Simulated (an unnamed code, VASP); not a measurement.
# HfS2: VASP beside the unnamed code, part 2 of 2

One calculation is typed for both programs; each brings its own data sets. How far apart do they land? The structure shown is the end of the unnamed-code relaxation below.

VASP 6.6.1 and the unnamed code.

So far: Set-up; the unnamed code: relaxation, PBE with D3(BJ).

**3. VASP: single point, PBE with D3(BJ)**

Level of this step: PBE with D3(BJ); plane waves and PAW (Hf_pv, S) (VASP).

The same cell, functional, mesh and smearing now go to VASP, with its own data sets.

Lines of VASP's logs that name or quote its potential files are left out.

INCAR reads:

```
SYSTEM = HfS2
PREC = Accurate
ENCUT = 500
EDIFF = 1E-06
NELM = 120
ISMEAR = -1
SIGMA = 0.02
LREAL = .FALSE.
ALGO = Normal
GGA = PE
IVDW = 12
NBANDS = 70
LASPH = .TRUE.
LORBIT = 11
LWAVE = .FALSE.
LCHARG = .FALSE.
ISIF = 2
GGA_COMPAT = .FALSE.
EFERMI = MIDGAP
KPAR = 4
```

POSCAR reads:

```
HfS2
1.0
    3.6079847995      0.0000000000      0.0000000000
   -1.8039923998      3.1246064929      0.0000000000
    0.0000000000      0.0000000000     40.4984500000
Hf S
5 10
Direct
    0.9999999418      0.9999999418      0.2147191984
    0.9999999418      0.9999999418      0.3574300872
    0.9999999418      0.9999999418      0.5000000000
    0.9999999418      0.9999999418      0.6425699128
    0.9999999418      0.9999999418      0.7852808016
    0.6666666085      0.3333332751      0.1786781678
    0.6666666085      0.3333332751      0.3214827961
    0.3333332751      0.6666666085      0.2506792571
    0.6666666085      0.3333332751      0.4640550238
    0.3333332751      0.6666666085      0.3933741852
    0.6666666085      0.3333332751      0.6066258148
    0.3333332751      0.6666666085      0.5359449762
    0.6666666085      0.3333332751      0.7493207429
    0.3333332751      0.6666666085      0.6785172039
    0.3333332751      0.6666666085      0.8213218322
```

KPOINTS reads:

```
Automatic mesh
0
Gamma
11 11 1
0 0 0
```

The projector-augmented-wave data sets are Hf_pv and S (PBE family, release 64).

Launch:

```
mpirun -np 4 vasp_std
```

Numbers of over 12 decimals in the logs are rounded to 6 here.

Log:

```text
[banner, memory and clock lines left out]
running    4 mpi-ranks, on    1 nodes
 distrk:  each k-point on    1 cores,    4 groups
 distr:  one band on    1 cores,    1 groups

 POSCAR found type information on POSCAR HfS
 POSCAR found :  2 types and      15 ions
 LDA part: xc-table for (Slater+PW92), standard interpolation
 POSCAR, INCAR and KPOINTS ok, starting setup
 FFT: planning ... GRIDC
 FFT: planning ... GRID_SOFT
 FFT: planning ... GRID
 WAVECAR not read
 entering main loop
       N       E                     dE             d eps       ncg     rms          rms(c)
DAV:   1     0.692303916527E+03    0.69230E+03   -0.51537E+04  2592   0.132E+03
DAV:   2    -0.544932581475E+02   -0.74680E+03   -0.71857E+03  2814   0.309E+02
DAV:   3    -0.120741266923E+03   -0.66248E+02   -0.65234E+02  2736   0.771E+01
DAV:   4    -0.123213980863E+03   -0.24727E+01   -0.24617E+01  2880   0.163E+01
DAV:   5    -0.123302608844E+03   -0.88628E-01   -0.88463E-01  2908   0.297E+00    0.111E+02
DAV:   6    -0.114833070138E+03    0.84695E+01   -0.24859E+01  2452   0.128E+01    0.785E+01
DAV:   7    -0.114953157399E+03   -0.12009E+00   -0.12150E+01  2644   0.107E+01    0.114E+01
DAV:   8    -0.114400451321E+03    0.55271E+00   -0.24937E+00  2398   0.508E+00    0.672E+00
DAV:   9    -0.114390785335E+03    0.96660E-02   -0.49444E-01  2842   0.196E+00    0.248E+00
DAV:  10    -0.114385866940E+03    0.49184E-02   -0.61803E-02  2460   0.701E-01    0.121E+00
DAV:  11    -0.114384513923E+03    0.13530E-02   -0.13630E-02  2614   0.346E-01    0.369E-01
DAV:  12    -0.114384491821E+03    0.22102E-04   -0.84482E-04  2796   0.983E-02    0.387E-01
DAV:  13    -0.114384441298E+03    0.50522E-04   -0.20944E-04  2506   0.405E-02    0.990E-02
DAV:  14    -0.114384482101E+03   -0.40802E-04   -0.68019E-05  2658   0.235E-02    0.295E-02
[...]
DAV:  18    -0.114384638056E+03   -0.34496E-04   -0.69066E-06  2032   0.526E-03    0.175E-02
DAV:  19    -0.114384653522E+03   -0.15466E-04   -0.57655E-07  1474   0.193E-03    0.150E-02
DAV:  20    -0.114384684451E+03   -0.30929E-04   -0.17018E-06  1754   0.264E-03    0.227E-03
DAV:  21    -0.114384696576E+03   -0.12125E-04   -0.53934E-07  1566   0.154E-03    0.451E-03
DAV:  22    -0.114384710886E+03   -0.14311E-04   -0.17040E-07  1278   0.961E-04    0.140E-03
DAV:  23    -0.114384733219E+03   -0.22332E-04   -0.10900E-06  1612   0.138E-03    0.918E-04
DAV:  24    -0.114384737079E+03   -0.38604E-05   -0.10262E-07  1268   0.593E-04    0.981E-04
DAV:  25    -0.114384737587E+03   -0.50789E-06   -0.29439E-08  1150   0.317E-04
   1 F= -.11913642E+03 E0= -.11913642E+03  d E =-.510534E-12
```

Parts of OUTCAR (step 3):

```text
ion  position               nearest neighbor table
   1  1.000  1.000  0.215-   8 2.54   8 2.54   8 2.54   6 2.54   6 2.54   6 2.54
   2  1.000  1.000  0.357-  10 2.54  10 2.54  10 2.54   7 2.54   7 2.54   7 2.54
   3  1.000  1.000  0.500-   9 2.54  12 2.54  12 2.54   9 2.54   9 2.54  12 2.54
   4  1.000  1.000  0.643-  11 2.54  11 2.54  11 2.54  14 2.54  14 2.54  14 2.54
   5  1.000  1.000  0.785-  13 2.54  13 2.54  13 2.54  15 2.54  15 2.54  15 2.54
   6  0.667  0.333  0.179-   1 2.54   1 2.54   1 2.54
   7  0.667  0.333  0.321-   2 2.54   2 2.54   2 2.54
   8  0.333  0.667  0.251-   1 2.54   1 2.54   1 2.54
   9  0.667  0.333  0.464-   3 2.54   3 2.54   3 2.54
  10  0.333  0.667  0.393-   2 2.54   2 2.54   2 2.54
  11  0.667  0.333  0.607-   4 2.54   4 2.54   4 2.54
  12  0.333  0.667  0.536-   3 2.54   3 2.54   3 2.54
  13  0.667  0.333  0.749-   5 2.54   5 2.54   5 2.54
  14  0.333  0.667  0.679-   4 2.54   4 2.54   4 2.54
  15  0.333  0.667  0.821-   5 2.54   5 2.54   5 2.54

  LATTYP: Found a hexagonal cell.
 ALAT       =     3.6079847995
 C/A-ratio  =    11.2246731210

 Subroutine GETGRP returns: Found 12 space group operations
 (whereof 12 operations were pure point group operations)

The static configuration has the point symmetry D_3d.

 Found     16 irreducible k-points:

   k-points           NKPTS =     16   k-points in BZ     NKDIM =     16   number of bands    NBANDS=     70

   dimension x,y,z NGX =    28 NGY =   28 NGZ =  300
   dimension x,y,z NGXF=    56 NGYF=   56 NGZF=  600

   ENCUT  =  500.0 eV  36.75 Ry    6.06 a.u.   6.58  6.58 73.84*2*pi/ulx,y,z

   NELECT =     110.0000    total number of electrons

 k-points in reciprocal lattice and weights: Automatic mesh
   0.00000000  0.00000000  0.00000000       0.008
   0.09090909 -0.00000000  0.00000000       0.050
   0.18181818  0.00000000  0.00000000       0.050
   0.27272727  0.00000000  0.00000000       0.050
   0.36363636 -0.00000000  0.00000000       0.050
   0.45454545  0.00000000  0.00000000       0.050
   0.09090909  0.09090909  0.00000000       0.050
   0.18181818  0.09090909  0.00000000       0.099
   0.27272727  0.09090909  0.00000000       0.099
[...]
0.27272727  0.27272727  0.00000000       0.050
   0.36363636  0.27272727  0.00000000       0.050

 average (electrostatic) potential at core
       1 -41.7650       2 -41.7638       3 -41.7640       4 -41.7638       5 -41.7650
       6 -89.7169       7 -89.7738       8 -89.7706       9 -89.7750      10 -89.7749
      11 -89.7749      12 -89.7750      13 -89.7706      14 -89.7738      15 -89.7169

 E-fermi :   1.2578

 k-point     1 :       0.0000    0.0000    0.0000
  band No.  band energies     occupation
    ...
     51       0.6682      2.00000
     52       0.6682      2.00000
     53       0.6881      2.00000
     54       0.6881      2.00000
     55       0.7085      2.00000
     56       2.6929      0.00000
     57       2.6929      0.00000
     58       2.7075      0.00000
     59       2.7075      0.00000
     60       2.7251      0.00000
    ...

 k-point     2 :       0.0909   -0.0000    0.0000
  band No.  band energies     occupation
    ...
     51       0.3935      2.00000
     52       0.4438      2.00000
     53       0.4524      2.00000
     54       0.4703      2.00000
     55       0.7337      2.00000
     56       2.7001      0.00000
     57       2.7186      0.00000
     58       2.7399      0.00000
     59       2.7556      0.00000
     60       2.7606      0.00000
    ...

 k-point     3 :       0.1818    0.0000    0.0000
  band No.  band energies     occupation
    ...
     51       0.0374      2.00000
     52       0.0701      2.00000
     53       0.2015      2.00000
     54       0.4299      2.00000
     55       0.6003      2.00000
     56       2.4966      0.00000
     57       2.5122      0.00000
     58       2.5230      0.00000
     59       2.5324      0.00000
     60       2.5415      0.00000
    ...

 Edisp (eV)   -4.75168

  Total      -1.27535    -1.27535    -1.12232     0.00000     0.00000     0.00000
  in kB      -4.47549    -4.47549    -3.93848     0.00000     0.00000     0.00000
  external pressure =       -4.30 kB  Pullay stress =        0.00 kB

  energy-cutoff  :      500.00
  volume of cell :      456.56
      direct lattice vectors                 reciprocal lattice vectors
     3.607984800  0.000000000  0.000000000     0.277163030  0.160020150  0.000000000
    -1.803992400  3.124606493  0.000000000     0.000000000  0.320040300  0.000000000
     0.000000000  0.000000000 40.498450000     0.000000000  0.000000000  0.024692303

 POSITION                                       TOTAL-FORCE (eV/Angst)
 -----------------------------------------------------------------------------------
      1.80399      3.12461      8.69579        -0.000000     -0.000000     -0.000539
      1.80399      3.12461     14.47536        -0.000000      0.000000      0.000413
      1.80399      3.12461     20.24922        -0.000000      0.000000      0.000000
      1.80399      3.12461     26.02309        -0.000000      0.000000     -0.000413
      1.80399      3.12461     31.80266         0.000000      0.000000      0.000539
      1.80399      1.04154      7.23619        -0.000000      0.000000      0.066225
      1.80399      1.04154     13.01955        -0.000000     -0.000000      0.068400
     -0.00000      2.08307     10.15212        -0.000000      0.000000     -0.066693
      1.80399      1.04154     18.79351         0.000000     -0.000000      0.067461
     -0.00000      2.08307     15.93104        -0.000000      0.000000     -0.066571
      1.80399      1.04154     24.56741         0.000000     -0.000000      0.066571
     -0.00000      2.08307     21.70494        -0.000000      0.000000     -0.067461
      1.80399      1.04154     30.34633         0.000000      0.000000      0.066693
     -0.00000      2.08307     27.47890         0.000000      0.000000     -0.068400
     -0.00000      2.08307     33.26226         0.000000      0.000000     -0.066225
 -----------------------------------------------------------------------------------
    total drift:                                0.000689      0.001193      0.000000

  FREE ENERGIE OF THE ION-ELECTRON SYSTEM (eV)
  ---------------------------------------------------
  free  energy   TOTEN  =      -119.1364212477 eV

  energy  without entropy=     -119.1364212477  energy(sigma->0) =     -119.13642125

 total charge
# of ion       s       p       d       tot
------------------------------------------
    1        0.312   6.531   1.441   8.284
    2        0.311   6.531   1.447   8.290
    3        0.311   6.531   1.447   8.290
    4        0.311   6.531   1.447   8.290
    5        0.312   6.531   1.441   8.284
    6        1.342   2.429   0.000   3.771
    7        1.343   2.429   0.000   3.772
    8        1.343   2.429   0.000   3.772
    9        1.343   2.429   0.000   3.772
   10        1.343   2.429   0.000   3.772
   11        1.343   2.429   0.000   3.772
   12        1.343   2.429   0.000   3.772
   13        1.343   2.429   0.000   3.772
   14        1.343   2.429   0.000   3.772
   15        1.342   2.429   0.000   3.771
--------------------------------------------------
tot         14.986  56.947   7.224  79.156

[... 3 further parts left out ...]
```

The run ends at a pressure of -0.43 GPa, with forces up to 0.068 eV/Å.

**4. Differences**

Known differences besides the potentials themselves: the data sets hold 190 valence electrons in the unnamed code (on its PAW soft_1 files) and 110 in VASP; the cutoff is 600 eV in the unnamed code and 500 eV in VASP; the unnamed code's pressure holds a Pulay correction, VASP's none. Total energies have different zeros and are not compared.

Both answers:

```csv
quantity,unnamed code,VASP,difference
pressure (GPa),-0.01,-0.43,+0.42
gap on the k mesh (eV),1.027,1.048,-0.021
```

Forces on 8 of the 15 atoms, those with the largest forces and the largest differences (eV/Å; atoms numbered as in POSCAR):

| atom | unnamed code x, y, z | VASP x, y, z |
| --- | --- | --- |
| S7 | 0.000, 0.000, 0.002 | 0.000, 0.000, 0.068 |
| S8 | 0.000, 0.000, 0.000 | 0.000, 0.000, -0.067 |
| S9 | 0.000, 0.000, 0.001 | 0.000, 0.000, 0.067 |
| S10 | 0.000, 0.000, 0.000 | 0.000, 0.000, -0.067 |
| S11 | 0.000, 0.000, 0.000 | 0.000, 0.000, 0.067 |
| S12 | 0.000, 0.000, -0.001 | 0.000, 0.000, -0.067 |
| S13 | 0.000, 0.000, 0.000 | 0.000, 0.000, 0.067 |
| S14 | 0.000, 0.000, -0.002 | 0.000, 0.000, -0.068 |

The forces differ by 31 meV/Å r.m.s., where the r.m.s. force is 0.000 eV/Å in the unnamed code and 0.032 eV/Å in VASP: the atoms lie near their places of rest in the unnamed code, so a percentage would say little (all taken over all components). A gap on the mesh is an upper bound, since the band edges may lie between its points; neither run holds spin-orbit coupling, which can move the band edges of a compound of Hf. Where the cell holds vacuum, a pressure given here is an average over it and none of the material.

**5. What the set-up changes**

Further runs change the set-up of one program: the unnamed code's method, potentials or start, or VASP's data sets, cutoff or form of LDA. The table gives the unnamed code less VASP for each quantity, since a change that brings one quantity closer may part another.

```
                                                       run  r.m.s. force difference (meV/Å)  pressure (GPa)  gap on the k mesh (eV)
                                                  as above                               31            0.42                  -0.021
VASP with the data sets Hf_sv and S and a cutoff of 600 eV                               24            0.32                  -0.022
```

**6. Summary of results**

```
r.m.s. force difference (single point, PBE with D3(BJ)) : 31 meV/Å
```

What this shows: The r.m.s. force difference is 31 meV/Å (single point, PBE with D3(BJ)), beyond the 12 meV/Å picked in this series as the mark of a large difference. The data sets hold unlike numbers of valence electrons (190 in the unnamed code and 110 in VASP), so part of the differences may come from the potentials. For single point, PBE with D3(BJ), no further run moves any of the tabulated differences by more than a quarter of its size. Such differences can come from data sets, numerical settings and the points named under the comparisons, not from the functional's error against experiment.

[Lines on the potential files, build, host, timing and source positions are cut from VASP's logs without a mark.]

[Logs are printed without paths, hosts, clocks, repeated set-up lines and the standing remarks that a program may print on its own settings, such as how far it seeks lower states.]

[Hosts, paths, dates, database ids (printed as entryN), source tags and the programs' standing remarks are cut or masked in the printed files.]

[VASP runs that did not converge can be left out without a line of their own.]
